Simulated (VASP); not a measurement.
## Li(111): what the settings do to the work function

How far does the level below the vacuum of Li(111) depend on the numerical settings, and how far on the functional?

Method: PBEsol; plane waves and PAW (Li), in the first sound run; inputs show where later runs differ, in VASP 6.6.1.

## Step 1: Starting point

The cell holds 11 atoms: 11 Li. Cell: a = 4.936 Å, b = 4.936 Å, c = 28.075 Å, α = 90.0°, β = 90.0°, γ = 60.0°. Vacuum lies along c.

Structure file:

```xyz
11
Lattice="4.9356 0.0000 0.0000 2.4678 4.2744 0.0000 0.0000 0.0000 28.0748" Properties=species:S:1:pos:R:3
Li    4.9356    2.8496    9.0000
Li    0.0000    0.0000   10.0075
Li    2.4678    1.4248   11.0150
Li    4.9356    2.8496   12.0224
Li    0.0000    0.0000   13.0299
Li    2.4678    1.4248   14.0374
Li    4.9356    2.8496   15.0449
Li    0.0000    0.0000   16.0523
Li    2.4678    1.4248   17.0598
Li    4.9356    2.8496   18.0673
Li    0.0000    0.0000   19.0748
```

## Step 2: The base run

The base run sets the number that all others are held against.

INCAR

```
SYSTEM = Li
PREC = Normal
ENCUT = 350
EDIFF = 1E-06
NELM = 120
ISMEAR = 1
SIGMA = 0.1
LREAL = .FALSE.
ALGO = Normal
GGA = PS
NBANDS = 16
LORBIT = 11
LWAVE = .FALSE.
LCHARG = .FALSE.
KPAR = 4
IDIPOL = 3
LDIPOL = .TRUE.
DIPOL = 0.5 0.5 0.5
LVHAR = .TRUE.
LVACPOTAV = .TRUE.
NEDOS = 1500
```

POSCAR

```
Li
1.0
    4.9356053327      0.0000000000      0.0000000000
    2.4678026663      4.2743596012      0.0000000000
    0.0000000000      0.0000000000     28.0747621974
Li
11
Direct
    0.6666666667      0.6666666667      0.3205726174
    0.0000000000      0.0000000000      0.3564580939
    0.3333333333      0.3333333333      0.3923435704
    0.6666666667      0.6666666667      0.4282290470
    0.0000000000      0.0000000000      0.4641145235
    0.3333333333      0.3333333333      0.5000000000
    0.6666666667      0.6666666667      0.5358854765
    0.0000000000      0.0000000000      0.5717709530
    0.3333333333      0.3333333333      0.6076564296
    0.6666666667      0.6666666667      0.6435419061
    0.0000000000      0.0000000000      0.6794273826
```

KPOINTS

```
Automatic mesh
0
Gamma
6 6 1
0 0 0
```

PAW data sets: Li (PBE family, release 64).

Command:

```
mpirun -np 4 vasp_std
```

What it wrote:

```text
[banner, memory and clock lines left out]
running    4 mpi-ranks, on    1 nodes
 distrk:  each k-point on    1 cores,    4 groups
 distr:  one band on    1 cores,    1 groups

 POSCAR found type information on POSCAR Li
 POSCAR found :  1 types and      11 ions
|                                                                             |
|               ----> ADVICE to this user running VASP <----                  |
|                                                                             |
|     You enforced a specific xc type in the INCAR file but a different       |
|     [... a line on the potential file left out ...]
|     I HOPE YOU KNOW WHAT YOU ARE DOING!                                     |
|                                                                             |

 LDA part: xc-table for (Slater+PW92), standard interpolation
 POSCAR, INCAR and KPOINTS ok, starting setup
 FFT: planning ... GRIDC
 FFT: planning ... GRID_SOFT
 FFT: planning ... GRID
 WAVECAR not read
 entering main loop
       N       E                     dE             d eps       ncg     rms          rms(c)
DAV:   1    -0.547706907476E+01   -0.54771E+01   -0.18534E+03   224   0.274E+02
DAV:   2    -0.212873146860E+02   -0.15810E+02   -0.14528E+02   336   0.442E+01
DAV:   3    -0.222195540009E+02   -0.93224E+00   -0.92137E+00   304   0.110E+01
DAV:   4    -0.222647771537E+02   -0.45223E-01   -0.45217E-01   368   0.274E+00
DAV:   5    -0.222662479406E+02   -0.14708E-02   -0.14708E-02   336   0.420E-01    0.222E+00
DAV:   6    -0.204120905495E+02    0.18542E+01   -0.52662E+00   240   0.439E+00    0.131E+00
DAV:   7    -0.201929652663E+02    0.21913E+00   -0.91834E-01   304   0.205E+00    0.696E-01
DAV:   8    -0.200233244708E+02    0.16964E+00   -0.31171E-01   312   0.131E+00    0.316E-01
DAV:   9    -0.200220156403E+02    0.13088E-02   -0.76282E-02   272   0.694E-01    0.161E-01
DAV:  10    -0.200084282363E+02    0.13587E-01   -0.49193E-02   312   0.466E-01    0.119E-01
DAV:  11    -0.200129114025E+02   -0.44832E-02   -0.68194E-03   264   0.194E-01    0.451E-02
DAV:  12    -0.200155636933E+02   -0.26523E-02   -0.24797E-03   272   0.119E-01    0.300E-02
DAV:  13    -0.200175545344E+02   -0.19908E-02   -0.13245E-03   256   0.798E-02    0.191E-02
DAV:  14    -0.200181261423E+02   -0.57161E-03   -0.44411E-04   288   0.528E-02    0.899E-03
DAV:  15    -0.200186537670E+02   -0.52762E-03   -0.21098E-04   224   0.355E-02    0.366E-03
DAV:  16    -0.200187041854E+02   -0.50418E-04   -0.18423E-05   272   0.133E-02    0.247E-03
DAV:  17    -0.200187366351E+02   -0.32450E-04   -0.14194E-05   264   0.840E-03    0.792E-04
DAV:  18    -0.200187410020E+02   -0.43669E-05   -0.10254E-06   304   0.287E-03    0.704E-04
DAV:  19    -0.200187644585E+02   -0.23456E-04   -0.19828E-06   264   0.255E-03    0.338E-04
DAV:  20    -0.200187697059E+02   -0.52474E-05   -0.34705E-07   272   0.118E-03    0.196E-04
DAV:  21    -0.200187751343E+02   -0.54284E-05   -0.51080E-07   208   0.102E-03    0.432E-05
DAV:  22    -0.200187753589E+02   -0.22456E-06   -0.10665E-08   280   0.317E-04
|                                                                             |
|           W    W    AA    RRRRR   N    N  II  N    N   GGGG   !!!           |
|           W    W   A  A   R    R  NN   N  II  NN   N  G    G  !!!           |
|           W    W  A    A  R    R  N N  N  II  N N  N  G       !!!           |
|           W WW W  AAAAAA  RRRRR   N  N N  II  N  N N  G  GGG   !            |
|           WW  WW  A    A  R   R   N   NN  II  N   NN  G    G                |
|           W    W  A    A  R    R  N    N  II  N    N   GGGG   !!!           |
|                                                                             |
|     Did not find any points to average over, which means that no vacuum     |
|     field-free region was found. Please increase the size of  your cell     |
|     in the dimension of the dipole correction to obtain accurate            |
|     workfunction values.                                                    |
|                                                                             |

   1 F= -.20018775E+02 E0= -.20018471E+02  d E =-.911877E-03
```

Elapsed: 11 s, on 4 MPI ranks of Intel Xeon 6975P-C (Granite Rapids), shared host; peak memory 1 GiB; 43 s of CPU time.

The logs omit lines about the potential files and the build; timing stands in the text.

Parts of OUTCAR (step 2):

```text
ion  position               nearest neighbor table
   1  0.667  0.667  0.321-   2 3.02   2 3.02   2 3.02   4 3.02
   2  0.000  0.000  0.356-   1 3.02   3 3.02   1 3.02   3 3.02   1 3.02   3 3.02   5 3.02
   3  0.333  0.333  0.392-   2 3.02   2 3.02   2 3.02   4 3.02   4 3.02   6 3.02   4 3.02
   4  0.667  0.667  0.428-   7 3.02   5 3.02   5 3.02   5 3.02   3 3.02   3 3.02   1 3.02   3 3.02

  LATTYP: Found a hexagonal cell.
 ALAT       =     4.9356053327
 C/A-ratio  =     5.6882105243

 Subroutine GETGRP returns: Found 12 space group operations
 (whereof  6 operations were pure point group operations)

The static configuration has the point symmetry C_3v.
 The point group associated with its full space group is D_3d.

 Found      7 irreducible k-points:

   k-points           NKPTS =      7   k-points in BZ     NKDIM =      7   number of bands    NBANDS=     16

   dimension x,y,z NGX =    24 NGY =   24 NGZ =  128
   dimension x,y,z NGXF=    48 NGYF=   48 NGZF=  256

   ENCUT  =  350.0 eV  25.72 Ry    5.07 a.u.   7.53  7.53 42.83*2*pi/ulx,y,z

   NELECT =      11.0000    total number of electrons

 k-points in reciprocal lattice and weights: Automatic mesh
   0.00000000  0.00000000  0.00000000       0.028
   0.16666667  0.00000000  0.00000000       0.167
   0.33333333  0.00000000  0.00000000       0.167
   0.50000000  0.00000000  0.00000000       0.083
   0.33333333  0.16666667  0.00000000       0.167
   0.50000000  0.16666667  0.00000000       0.333
  -0.33333333  0.33333333  0.00000000       0.056

 dipolmoment           0.000000      0.000000      0.000000 electrons x Angstroem

 average (electrostatic) potential at core
       1 -33.3029       2 -32.5980       3 -32.2551       4 -32.1430       5 -32.1923
       6 -32.1874       7 -32.1923       8 -32.1430       9 -32.2551      10 -32.5980
      11 -33.3029

 E-fermi :  -1.4449

 k-point     1 :       0.0000    0.0000    0.0000
  band No.  band energies     occupation
      1      -4.8590      2.00000
      2      -4.3712      2.00000
      3      -3.5552      2.00000
      4      -2.5552      2.00000
      5      -1.5358      2.02590
      6      -0.4456     -0.00000
      7       0.6681      0.00000
      8       0.9109      0.00000
      9       0.9109      0.00000
     10       0.9927      0.00000
    ...

 k-point     2 :       0.1667    0.0000    0.0000
  band No.  band energies     occupation
      1      -4.6856      2.00000
      2      -4.1967      2.00000
      3      -3.3787      2.00000
      4      -2.3761      2.00000
      5      -1.3654      0.02280
      6      -0.5949     -0.00000
      7      -0.3616     -0.00000
      8      -0.1617     -0.00000
      9      -0.0163     -0.00000
    ...

 k-point     3 :       0.3333    0.0000    0.0000
  band No.  band energies     occupation
    ...
      2      -3.6732      2.00000
      3      -2.8522      2.00000
      4      -2.0931      2.00000
      5      -1.8523      2.00000
      6      -1.5921      2.05776
      7      -1.0182     -0.00000
      8      -0.8326     -0.00000
      9      -0.5960     -0.00000
     10      -0.2304     -0.00000
     11       0.1999     -0.00000
    ...

  Total       -1.2504381     -1.2504381     -1.2203617      0.0000000      0.0000000      0.0000000
  in kB       -3.3825576     -3.3825576     -3.3011980      0.0000000      0.0000000      0.0000000
  external PRESSURE =      -3.3554377 kB  Pullay stress =       0.0000000 kB

  energy-cutoff  :      350.00
  volume of cell :      592.28
      direct lattice vectors                 reciprocal lattice vectors
     4.935605333  0.000000000  0.000000000     0.202609393 -0.116976588  0.000000000
     2.467802666  4.274359601  0.000000000     0.000000000  0.233953175  0.000000000
     0.000000000  0.000000000 28.074762197     0.000000000  0.000000000  0.035619180

 POSITION                                       TOTAL-FORCE (eV/Angst)
 -----------------------------------------------------------------------------------
      4.93561      2.84957      9.00000        -0.000000      0.000000      0.044791
      0.00000      0.00000     10.00748         0.000000      0.000000      0.206531
      2.46780      1.42479     11.01495         0.000000      0.000000     -0.093788
      4.93561      2.84957     12.02243         0.000000      0.000000     -0.087503
      0.00000      0.00000     13.02990         0.000000      0.000000      0.010298
      2.46780      1.42479     14.03738         0.000000      0.000000      0.000000
      4.93561      2.84957     15.04486         0.000000      0.000000     -0.010298
      0.00000      0.00000     16.05233         0.000000     -0.000000      0.087503
      2.46780      1.42479     17.05981         0.000000      0.000000      0.093788
      4.93561      2.84957     18.06729        -0.000000     -0.000000     -0.206531
      0.00000      0.00000     19.07476         0.000000      0.000000     -0.044791
 -----------------------------------------------------------------------------------
    total drift:                                0.000000      0.000000      0.000000

  FREE ENERGIE OF THE ION-ELECTRON SYSTEM (eV)
  ---------------------------------------------------
  free  energy   TOTEN  =       -20.0187753589 eV

  energy  without entropy=      -20.0178634820  energy(sigma->0) =      -20.01847140

 vacuum level on the upper side and lower side of the slab         1.333         1.333

 total charge
# of ion       s       p       d       tot
------------------------------------------
    1        0.106   0.051   0.000   0.157
    2        0.115   0.079   0.000   0.194
    3        0.106   0.092   0.000   0.198
    4        0.109   0.097   0.000   0.206
    5        0.109   0.095   0.000   0.204
    6        0.108   0.097   0.000   0.205
    7        0.109   0.095   0.000   0.204
    8        0.109   0.097   0.000   0.206
    9        0.106   0.092   0.000   0.198
   10        0.115   0.079   0.000   0.194
   11        0.106   0.051   0.000   0.157
--------------------------------------------------
tot          1.198   0.924   0.000   2.122

[... 3 further parts left out ...]
```

This run has no spin polarisation. Its electron count is odd, so without a moment it is a metal by construction. The PAW data sets were made with PBE, which is usual practice but a small mismatch for other functionals.

Numbers from this step:

| Item | Value |
| --- | --- |
| electronic cycles | 22 |
| electrons | 11 |
| free energy (TOTEN) | -20.02 eV |
| energy at zero smearing | -20.02 eV |
| Fermi energy | -1.445 eV |
| metallic | yes |
| dipole moment | 0, 0, 0 e·Å |
| vacuum levels | 1.333, 1.333 eV |
| work functions of the upper and lower face | 2.778, 2.778 eV |
| highest filled level below the vacuum | 2.778 eV |

Zero at the Fermi level. Table of planar average of the electrostatic potential by height:

```csv
height (Å),planar average of the electrostatic potential (eV)
0,2.78
1,2.78
2,2.78
3,2.78
4,2.78
5,2.77
6,2.75
7,2.61
8,1.84
9,-0.535
10,-0.645
11,-0.463
12,-0.444
13,-0.444
14,-0.465
15,-0.444
16,-0.441
17,-0.458
18,-0.618
19,-0.593
20,1.71
21,2.59
22,2.75
23,2.77
24,2.78
25,2.78
26,2.78
27,2.78
```

Density of states in the PAW spheres, an atom over height of the layer and energy from the Fermi level.

Ten even steps from '0' (0.000 states/eV) to '9' (0.137 states/eV), each cell a mean:
```
68766566786
88789998788
44455655444
78776667787
34455655443
45443334454
23334443332
23333233332
12333333321
00111111100
00000000000
00000000000
00000000000
00000000000
00000000000
00000000000
00000000000
00000000000
00000000000
00000000000
00000000000
00000000000
```
Columns: height of the layer (Å) from 9 to 19.1; rows upwards: energy from the Fermi level (eV) from -7.9 to 0.5.

Force by atom:

```csv
atom,x (eV/Å),y (eV/Å),z (eV/Å),size
Li1,0.000,0.000,0.045,0.045
Li2,0.000,0.000,0.207,0.207
Li3,0.000,0.000,-0.094,0.094
Li4,0.000,0.000,-0.088,0.088
Li5,0.000,0.000,0.010,0.010
Li6,0.000,0.000,0.000,0.000
Li7,0.000,0.000,-0.010,0.010
Li8,0.000,0.000,0.088,0.088
Li9,0.000,0.000,0.094,0.094
Li10,0.000,0.000,-0.207,0.207
Li11,0.000,0.000,-0.045,0.045
```

The highest filled level lies 2.78 eV below the vacuum at the upper face.

The map of layer states is cut here 0.5 eV above the Fermi level, so it leaves out the states above that.

(Part 1 of 5 ends here.)

[Lines on the potential files, build, host, timing and source positions are cut from VASP's logs without a mark.]

[Logs are printed without paths, hosts, clocks, repeated set-up lines and the standing remarks that a program may print on its own settings, such as how far it seeks lower states.]

[Hosts, paths, dates, database ids (printed as entryN), source tags and the programs' standing remarks are cut or masked in the printed files.]

[Runs that stopped without an error message from VASP are left out.]

[In band tables of VASP the shares of atoms and orbitals are scaled to a sum of 1 inside the atoms' spheres.]
